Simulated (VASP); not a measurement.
# TePd (a cell with a defect) in VASP: notebook

The runs below take TePd (a cell with a defect) through single point, molecular dynamics, with PBE.

Program: VASP 6.6.1. These are calculated values, not measurements. Logs are shortened: lines on timing, memory, paths and dates and some standing lists are left out, and cuts for length are marked.

**1. Starting point**

The cell holds a defect, 8 atoms: a = 7.369 Å, b = 4.120 Å, c = 5.645 Å, α = 89.47°, β = 87.21°, γ = 91.79°.

The cell was built by a generator and needn't be a form met in nature.

**2. Single point, PBE**

File INCAR:

```
PREC = Accurate
ENCUT = 520
EDIFF = 1E-7
ISMEAR = -1
SIGMA = 0.1
LREAL = False
LASPH = True
NELM = 100
ALGO = Normal
ISIF = 2
LWAVE = False
LCHARG = False
GGA = PE
NBANDS = 42
```

File KPOINTS:

```
Automatic mesh
0
Gamma
  2 4 3
```

File POSCAR:

```
TePd
1.0
    6.4362460000      3.5849820000      0.1769210000
   -2.1163360000      3.5346140000      0.0197830000
    0.1073280000      0.0931710000      5.6432670000
Te Pd
4 4
Direct
    0.9684640923      0.0474008246      0.0189226620
    0.2093054183      0.4828534338      0.2876038271
    0.6375420049      0.9990536921      0.2506812369
    0.7849638354      0.4874689527      0.7332452664
    0.5034034239      0.5041273779      0.9513700505
    0.0823085920      0.9707863500      0.4343857583
    0.4961364961      0.4939033091      0.4919668245
    0.3252474157      0.9994468609      0.7614601338
```

Potentials or basis: VASP PAW PBE potentials, release 64 (Te, Pd).

Run with:

```console
$ cat potpaw_PBE.64/Te/POTCAR potpaw_PBE.64/Pd/POTCAR > POTCAR
$ mpirun -np 1 vasp_std > vasp.out
```

OUTCAR:

```text
PREC = Accurate
   ENCUT = 520
   EDIFF = 1E-7
   ISMEAR = -1
   LREAL = False
   LASPH = True
   NELM = 100
   ISIF = 2
   GGA = PE

 ion  position               nearest neighbor table
   1  0.968  0.047  0.019-   6 2.55   3 2.71   4 2.83   8 2.95   2 2.96   4 3.14   2 3.36   6 3.38

   2  0.209  0.483  0.288-   6 2.38   6 2.40   7 2.46   5 2.81   1 2.96   1 3.36   8 3.48   8 3.55

   3  0.638  0.999  0.251-   7 2.64   7 2.67   1 2.71   5 2.84   5 2.90   6 3.49   4 3.59   4 3.63
                             4 3.66
   4  0.785  0.487  0.733-   5 2.36   7 2.58   1 2.83   1 3.14   6 3.30   6 3.49   3 3.59   3 3.63
                             3 3.66
   5  0.503  0.504  0.951-   4 2.36   7 2.60   8 2.68   8 2.70   2 2.81   3 2.84   3 2.90   7 3.05

   6  0.082  0.971  0.434-   2 2.38   2 2.40   1 2.55   8 2.63   4 3.30   1 3.38   4 3.49   3 3.49

   7  0.496  0.494  0.492-   2 2.46   4 2.58   5 2.60   3 2.64   3 2.67   8 2.77   8 2.88   5 3.05

   8  0.325  0.999  0.761-   6 2.63   5 2.68   5 2.70   7 2.77   7 2.88   1 2.95   2 3.48   2 3.55

  LATTYP: Found a triclinic cell.
 ALAT       =     9.0624988663
 B/A-ratio  =     0.6229028610
 C/A-ratio  =     0.4545988586
 COS(alpha) =     0.0091940766
 COS(beta)  =     0.0310708987
 COS(gamma) =     0.5833546840

  Lattice vectors:

 A1 = (  -6.3289180000,  -3.4918110000,   5.4663460000)
 A2 = (   0.1073280000,   0.0931710000,   5.6432670000)
 A3 = (  -2.1163360000,   3.5346140000,   0.0197830000)

Analysis of symmetry for initial positions (statically):
=====================================================================
 Subroutine PRICEL returns:
 Original cell was already a primitive cell.

 Routine SETGRP: Setting up the symmetry group for a
 triclinic supercell.

 Subroutine GETGRP returns: Found  1 space group operations
 (whereof  1 operations were pure point group operations)
 out of a pool of  2 trial point group operations.

The static configuration has the point symmetry C_1 .

Analysis of symmetry for dynamics (positions and initial velocities):
=====================================================================
 Subroutine PRICEL returns:
 Original cell was already a primitive cell.

 Routine SETGRP: Setting up the symmetry group for a
 triclinic supercell.

 Subroutine GETGRP returns: Found  1 space group operations
 (whereof  1 operations were pure point group operations)
 out of a pool of  2 trial point group operations.

The dynamic configuration has the point symmetry C_1 .

 Subroutine INISYM returns: Found  1 space group operations
 (whereof  1 operations are pure point group operations),
 and found     1 'primitive' translations

----------------------------------------------------------------------------------------

                                     Primitive cell

  volume of cell :     171.0917

  direct lattice vectors                    reciprocal lattice vectors
     6.436246000  3.584982000  0.176921000     0.116574499  0.069817376 -0.003369797
    -2.116336000  3.534614000  0.019783000    -0.118150259  0.212181359 -0.001256066
     0.107328000  0.093171000  5.643267000    -0.003240518 -0.002932653  0.177312368

  length of vectors
     7.369440925  4.119801641  5.645056472     0.135924373  0.242862081  0.177366224

  position of ions in fractional coordinates (direct lattice)
     0.968464092  0.047400825  0.018922662
     0.209305418  0.482853434  0.287603827
     0.637542005  0.999053692  0.250681237
     0.784963835  0.487468953  0.733245266
     0.503403424  0.504127378  0.951370051
     0.082308592  0.970786350  0.434385758
     0.496136496  0.493903309  0.491966824
     0.325247416  0.999446861  0.761460134

  ion indices of the primitive-cell ions
   primitive index   ion index
                 1           1
                 2           2
                 3           3
                 4           4
                 5           5
                 6           6
                 7           7
                 8           8

----------------------------------------------------------------------------------------

 KPOINTS: Automatic mesh

Automatic generation of k-mesh.
 Grid dimensions read from file:
 generate k-points for:    2    4    3

 Generating k-lattice:

  Cartesian coordinates                     Fractional coordinates (reciprocal lattice)
     0.058287249  0.034908688 -0.001684898     0.500000000  0.000000000  0.000000000
    -0.029537565  0.053045340 -0.000314017    -0.000000000  0.250000000 -0.000000000
    -0.001080173 -0.000977551  0.059104123     0.000000000  0.000000000  0.333333333

  Length of vectors
     0.067962187  0.060715520  0.059122075

  Shift w.r.t. Gamma in fractional coordinates (k-lattice)
     0.000000000  0.000000000  0.000000000

 Subroutine IBZKPT returns following result:
 ===========================================

 Found     14 irreducible k-points:

 Following reciprocal coordinates:
            Coordinates               Weight
  0.000000  0.000000  0.000000      1.000000
  0.500000  0.000000 -0.000000      1.000000
 -0.000000  0.250000  0.000000      2.000000
  0.500000  0.250000  0.000000      2.000000
 -0.000000  0.500000  0.000000      1.000000
  0.500000  0.500000 -0.000000      1.000000
  0.000000 -0.000000  0.333333      2.000000
  0.500000 -0.000000  0.333333      2.000000
 -0.000000  0.250000  0.333333      2.000000
  0.500000  0.250000  0.333333      2.000000
 -0.000000  0.500000  0.333333      2.000000
  0.500000  0.500000  0.333333      2.000000
  0.000000 -0.250000  0.333333      2.000000
  0.500000 -0.250000  0.333333      2.000000
   k-points           NKPTS =     14   k-points in BZ     NKDIM =     14   number of bands    NBANDS=     42
   number of dos      NEDOS =    301   number of ions     NIONS =      8
   total plane-waves  NPLWV =  75264
   dimension x,y,z NGX =    56 NGY =   32 NGZ =   42
   dimension x,y,z NGXF=   112 NGYF=   64 NGZF=   84
   ions per type =               4   4
   NGX,Y,Z   is equivalent  to a cutoff of  12.63, 12.91, 12.37 a.u.
   NGXF,Y,Z  is equivalent  to a cutoff of  25.27, 25.83, 24.74 a.u.
 SYSTEM =  unknown system
   PREC   = accura    normal or accurate (medium, high low for compatibility)
   ISTART =      0    job   : 0-new  1-cont  2-samecut
   ICHARG =      2    charge: 1-file 2-atom 10-const
   ISPIN  =      1    spin polarized calculation?
   LNONCOLLINEAR =      F non collinear calculations
   LSORBIT =      F    spin-orbit coupling
   LASPH  =      T    aspherical Exc in radial PAW
   ENCUT  =  520.0 eV  38.22 Ry    6.18 a.u.  13.70  7.66 10.50*2*pi/ulx,y,z
   NELM   =    100;   NELMIN=  2; NELMDL= -5     # of ELM steps
   EDIFF  = 0.1E-06   stopping-criterion for ELM
   LREAL  =      F    real-space projection
   EDIFFG = 0.1E-05   stopping-criterion for IOM
   NSW    =      0    number of steps for IOM
   IBRION =     -1    ionic relax: 0-MD 1-quasi-New 2-CG
   NFREE  =      0    steps in history (QN), initial steepest desc. (CG)
   ISIF   =      2    stress and relaxation
   ISYM   =      2    0-nonsym 1-usesym 2-fastsym
   POTIM  = 0.5000    time-step for ionic-motion
   TEBEG  =    0.0;   TEEND  =   0.0 temperature during run
   PSTRESS=    0.0 pullay stress
   NELECT =      64.0000    total number of electrons
   NUPDOWN=      -1.0000    fix difference up-down
   EMIN   =  10.00;   EMAX   =-10.00  energy-range for DOS
   EFERMI =   0.00;   METHOD = LEGACY
   ISMEAR =    -1;   SIGMA  =   0.10  broadening in eV -4-tet -1-fermi 0-gaus
   EFERMI_NEDOS =   21; number of points for ismear=-14 and -15
   IALGO  =     38    algorithm
   IMIX   =      4    mixing-type and parameters
     AMIX     =   0.40;   BMIX     =  1.00
     AMIX_MAG =   1.60;   BMIX_MAG =  1.00
  volume/ion in A,a.u.               =      21.39       144.32
  Fermi-wavevector in a.u.,A,eV,Ry     =   1.179574  2.229072 18.931076  1.391395
  Thomas-Fermi vector in A             =   2.315882
   LORBIT       =      0    0 simple, 1 ext, 2 COOP (PROOUT), +10 PAW based schemes
   GGA     = PE    functional components
   LHFCALC =     F    Hartree Fock is set to
   AEXX    =    0.0000 exact exchange contribution
   IVDW    =     0    specifies the selected vdW correction
   LEPSILON=     F    determine dielectric tensor
   LRPA    =     F    only Hartree local field effects (RPA)
 non-spin polarized calculation
  energy-cutoff  :      520.00
  volume of cell :      171.09
 maximum number of plane-waves:      4618
 NGX is ok and might be reduce to    56
   NGX = 27   NGY = 15   NGZ = 21

 number of electron      63.9999998 magnetization

 Free energy of the ion-electron system (eV)
  ---------------------------------------------------
  ext. energy  EPLUGINS =         0.00000000
  ---------------------------------------------------
  free energy    TOTEN  =       -31.81435496 eV

  energy without entropy =      -31.68923265  energy(sigma->0) =      -31.75179381

 E-fermi :   9.0869     XC(G=0): -11.0079

 val. band max:        9.0541437764   @ k =  -0.0000   0.2500   0.0000
 cond. band min:       9.1385313845   @ k =  -0.0000   0.5000   0.3333
 fundamental gap:      0.0843876082
 Fermi energy:         9.0868545469

 k-point     1 :       0.0000    0.0000    0.0000
  band No.  band energies     occupation
      1      -5.4645      2.00000
      2      -3.5406      2.00000
      3      -2.6828      2.00000
      4      -2.1841      2.00000
      5       2.4055      2.00000
      6       2.9992      2.00000
[... 34 lines left out ...]
     41      14.7413      0.00000
     42      14.9934      0.00000

 k-point     2 :       0.5000    0.0000   -0.0000
  band No.  band energies     occupation
      1      -5.2891      2.00000
      2      -4.1229      2.00000
      3      -2.5774      2.00000
      4      -1.7239      2.00000
      5       2.2237      2.00000
      6       3.0947      2.00000
[... 529 lines left out ...]
     41      14.3240      0.00000
     42      14.6602      0.00000

 k-point    14 :       0.5000   -0.2500    0.3333
  band No.  band energies     occupation
      1      -4.7629      2.00000
      2      -3.7384      2.00000
      3      -3.0756      2.00000
      4      -1.7186      2.00000
      5       2.3715      2.00000
      6       2.7420      2.00000
[... 34 lines left out ...]
     41      14.5649      0.00000
     42      14.8075      0.00000

------------------------ aborting loop because EDIFF is reached ----------------------------------------

  FORCE on cell =-STRESS in cart. coord.  units (eV):
  Direction    XX          YY          ZZ          XY          YZ          ZX
  --------------------------------------------------------------------------------------
  -------------------------------------------------------------------------------------
  Total       20.1977442     17.8830897     15.6657311      1.3910032      0.4410695      1.7029271
  in kB      189.1405075    167.4650706    146.7007551     13.0259625      4.1303674     15.9469535
  external PRESSURE =     167.7687777 kB  Pullay stress =       0.0000000 kB

 VOLUME and BASIS-vectors are now :
 -----------------------------------------------------------------------------
  energy-cutoff  :      520.00
  volume of cell :      171.09
      direct lattice vectors                 reciprocal lattice vectors
     6.436246000  3.584982000  0.176921000     0.116574499  0.069817376 -0.003369797
    -2.116336000  3.534614000  0.019783000    -0.118150259  0.212181359 -0.001256066
     0.107328000  0.093171000  5.643267000    -0.003240518 -0.002932653  0.177312368

 POSITION                                       TOTAL-FORCE (eV/Angst)
 -----------------------------------------------------------------------------------
      6.13499      3.64123      0.27907         2.248442      0.463333     -1.730667
      0.35613      2.48385      1.66961         0.835232      0.803139     -1.801626
      2.01595      5.84020      1.54722        -1.537034     -0.966878      0.335338
      4.09927      4.60541      4.28642         1.644131      1.602185     -2.186817
      2.27523      3.67523      5.46787        -2.019002     -0.998363      3.375176
     -1.47813      3.76690      2.48512        -1.657461     -0.940384      2.389033
      2.20079      3.57024      2.87385         0.520368      0.217497     -0.391995
      0.05993      4.76961      4.37444        -0.034676     -0.180529      0.011557
 -----------------------------------------------------------------------------------
    total drift:                               -0.000066     -0.000235      0.000429

  FREE ENERGIE OF THE ION-ELECTRON SYSTEM (eV)
  ---------------------------------------------------
  free  energy   TOTEN  =       -31.8143549649 eV

  energy  without entropy=      -31.6892326478  energy(sigma->0) =      -31.75179381
```

Run time: 76 s. Hardware: 1 thread of AMD EPYC 9R45 (Zen 5), shared host; peak memory 0.26 GiB.

What came out:

```yaml
Free_energy: -31.8144 eV
Pressure: 16.8 GPa
Largest_force: 4.058 eV/Å
Band_gap_on_the_k_mesh: none (metal or under the smearing width)
```

Forces in eV/Å, atoms in the order of the input:
```
Te   2.248  0.463 -1.731
Te   0.835  0.803 -1.802
Te  -1.537 -0.967  0.335
Te   1.644  1.602 -2.187
Pd  -2.019 -0.998  3.375
Pd  -1.657 -0.940  2.389
Pd   0.520  0.217 -0.392
Pd  -0.035 -0.181  0.012
```

Stress tensor (GPa, compression positive):
```
18.91  1.30  1.59
 1.30 16.75  0.41
 1.59  0.41 14.67
```

Caveat: the k mesh is coarse (spacing up to 0.43 Å⁻¹), so the values aren't converged; so large a pressure means that the cell lies far from this level's equilibrium, or that cutoff or potentials fall short. Spin-orbit coupling is left out, which matters for the levels of Te.

[end of part 1 of 3]
